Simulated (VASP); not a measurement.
These are PBE GGA, VASP's PBE PAW potentials (set 64) (plane waves; VASP) values and carry that method's errors.

Input for VASP

**POSCAR**
```
Li
3.490
 -0.5000000000   0.5000000000   0.5000000000
  0.5000000000  -0.5000000000   0.5000000000
  0.5000000000   0.5000000000  -0.5000000000
Li
1
direct
  0.0000000000   0.0000000000   0.0000000000
```

### KPOINTS
```
Automatic mesh
0
Gamma
8 8 8
0 0 0
```

### INCAR
```
SYSTEM  =  Li
PREC  =  Normal; ENCUT  =  500; LREAL  =  .FALSE.
LASPH  =  .TRUE.; NBANDS  =  555
EDIFF  =  1E-8; NELM  =  1; ALGO  =  Exact
ISMEAR  =  -1; SIGMA  =  0.1
GGA  =  PE
LWAVE  =  .TRUE.; LCHARG  =  .FALSE.
LOPTICS  =  .FALSE.
```

POTCAR, in this order: Li_sv_GW (PBE.64 set). Program: vasp_std. Read from the step before: WAVECAR.

Output of the run:

### OUTCAR
```
 ion  position               nearest neighbor table
   1  0.000  0.000  0.000-
  LATTYP: Found a body centered cubic cell.
 ALAT       =     3.4900000000
 Subroutine PRICEL returns:
 Original cell was already a primitive cell.
 Subroutine GETGRP returns: Found 48 space group operations
The static configuration has the point symmetry O_h .
The dynamic configuration has the point symmetry O_h .
 Subroutine INISYM returns: Found 48 space group operations
 Subroutine IBZKPT returns following result:
 Found     29 irreducible k-points:

 Following reciprocal coordinates:
            Coordinates               Weight
  0.000000  0.000000  0.000000      1.000000
  0.125000  0.000000  0.000000     12.000000
  0.250000  0.000000  0.000000     12.000000
  0.375000  0.000000  0.000000     12.000000
  0.500000  0.000000  0.000000      6.000000
  0.125000  0.125000  0.000000     24.000000
  0.250000  0.125000  0.000000     48.000000
  0.375000  0.125000  0.000000     48.000000
  0.250000  0.250000  0.000000     24.000000
  0.375000  0.250000  0.000000     24.000000
  0.125000  0.125000  0.125000      8.000000
  0.250000  0.125000  0.125000     24.000000
  0.375000  0.125000  0.125000     12.000000
 -0.125000  0.125000  0.125000      6.000000
  0.250000  0.250000  0.125000     24.000000
 -0.250000  0.250000  0.125000     24.000000
 -0.375000  0.375000  0.125000     24.000000
 -0.250000  0.375000  0.125000     24.000000
  0.500000  0.500000  0.125000     12.000000
 -0.375000  0.500000  0.125000     48.000000
 -0.375000 -0.375000  0.125000      8.000000
  0.250000  0.250000  0.250000      2.000000
 -0.250000  0.250000  0.250000      6.000000
 -0.375000  0.375000  0.250000     24.000000
  0.500000  0.500000  0.250000     12.000000
...
```

OSZICAR:
```
       N       E                     dE             d eps       ncg     rms          rms(c)
DIA:   1    -0.368565088664E+01   -0.36857E+01    0.00000E+00     0   0.000E+00
   1 F= -.36856509E+01 E0= -.36748244E+01  d E =-.216529E-01
```

File OUTCAR:
```
 val. band max:        0.0375952626   @ k =   0.2500   0.2500   0.0000

 cond. band min:       0.1689587330   @ k =   0.3750   0.1250   0.0000



 k-point     1 :       0.0000    0.0000    0.0000
  band No.  band energies     occupation
      1     -46.5250      2.00000
      2      -3.4345      2.00000
      3      14.1853      0.00000
      4      14.1854      0.00000
      5      14.1855      0.00000
      6      18.8718      0.00000
      7      18.8718      0.00000
      8      18.8719      0.00000
      9      19.8172      0.00000
     10      19.8172      0.00000
     11      20.1448      0.00000
     12      20.1448      0.00000
     13      20.1449      0.00000
     14      30.0166      0.00000
     15      41.2729      0.00000
     16      41.2729      0.00000
     17      41.2729      0.00000
     18      42.7815      0.00000
     19      42.7815      0.00000
     20      49.1472      0.00000
     21      59.7075      0.00000
     22      59.7077      0.00000
     23      59.7077      0.00000
     24      64.7179      0.00000
     25      64.7180      0.00000
     26      64.7183      0.00000
     27      66.7341      0.00000
     28      67.6032      0.00000
     29      67.6032      0.00000
     30      68.5222      0.00000
     31      68.5222      0.00000
     32      68.5222      0.00000
     33      68.6596      0.00000
     34      68.6597      0.00000
     35      68.6597      0.00000
     36      68.9410      0.00000
     37      68.9411      0.00000
     38      68.9411      0.00000
     39      69.0122      0.00000
     40      69.0123      0.00000
     41      69.0123      0.00000
     42      69.2047      0.00000
     43      69.2047      0.00000
     44      83.4302      0.00000
     45      90.0865      0.00000
     46      90.0866      0.00000
     47      90.0867      0.00000
     48      91.7731      0.00000
     49      91.7731      0.00000
     50      91.7733      0.00000
     51      92.1578      0.00000
     52      92.1578      0.00000
...
```

This step diagonalises once, at the density of the orbitals read in, to get many empty bands. Its total energy is only as good as that density. Li is a metal: the space between the printed valence and conduction band edges comes from the finite k-mesh and is no band gap.

The compound is Li in the bcc structure. The cell was not relaxed at this level.
